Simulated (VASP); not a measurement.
A run of VASP 6.6.1 is set up as follows.

Contents of INCAR:

```
SYSTEM = SiGeH2
ALGO     = Normal         ! electronic algorithm
DIPOL    = 0.5 0.5 0.499
EDIFF    = 1E-6           ! SCF threshold, eV
ENCUT    = 520            ! plane-wave cutoff, eV
GGA      = PE             ! functional
IDIPOL   = 3            
ISIF     = 2              ! what is computed and relaxed
ISMEAR   = 0              ! smearing method
IVDW     = 12             ! dispersion correction
LASPH    = .TRUE.         ! aspherical terms in the spheres
LCHARG   = .FALSE.        ! write CHGCAR
LDIPOL   = .TRUE.       
LREAL    = .FALSE.        ! projectors in reciprocal space
LWAVE    = .FALSE.        ! write WAVECAR
NBANDS   = 18             ! bands
NELM     = 100            ! most SCF steps
PREC     = Accurate       ! precision mode
SIGMA    = 0.1            ! smearing width, eV
```

KPOINTS

```
k-points
0
G
  6 6 1
  0 0 0
```

Contents of POSCAR:

```
SiGeH2
1.0
    3.7722300000      0.0000000000      0.0000000000
   -1.8861150000      3.2668470089      0.0000000000
    0.0000000000      0.0000000000     32.0000000000
Si Ge H
1 1 2
Direct
    0.3333333333      0.6666666667      0.5120312500
    0.6666666667      0.3333333333      0.4879687500
    0.3333333333      0.6666666667      0.5564062500
    0.6666666667      0.3333333333      0.4407812500
```

Potentials or basis: VASP PAW PBE potentials, release 64 (Si, Ge_d, H).

Run with:

```sh
$ cat potpaw_PBE.64/Si/POTCAR potpaw_PBE.64/Ge_d/POTCAR potpaw_PBE.64/H/POTCAR > POTCAR
$ mpirun -np 1 vasp_std > vasp.out
```

Problem. What does it give for the dispersion energy per atom?

Solution. -0.097 eV.

Problem. Predict the band gap on the k mesh.

Solution. 2.13 eV, indirect (least direct gap 2.42 eV).

Problem. Predict the largest force.

Solution. 1.528 eV/Å.

Forces on the atoms (eV/Å):
```
Si   0.000  0.000 -1.127
Ge   0.000  0.000  0.118
H    0.000  0.000  1.528
H    0.000  0.000 -0.519
```

Expect the measured gap to be larger: semilocal functionals such as PBE lack the derivative discontinuity.

Run time: the PBE+D3(BJ) single point behind this (4 atoms in its input) needed 46 s (wall time) on one MPI rank of Intel Xeon 6975P-C (Granite Rapids). The host was shared, so the time is rough.
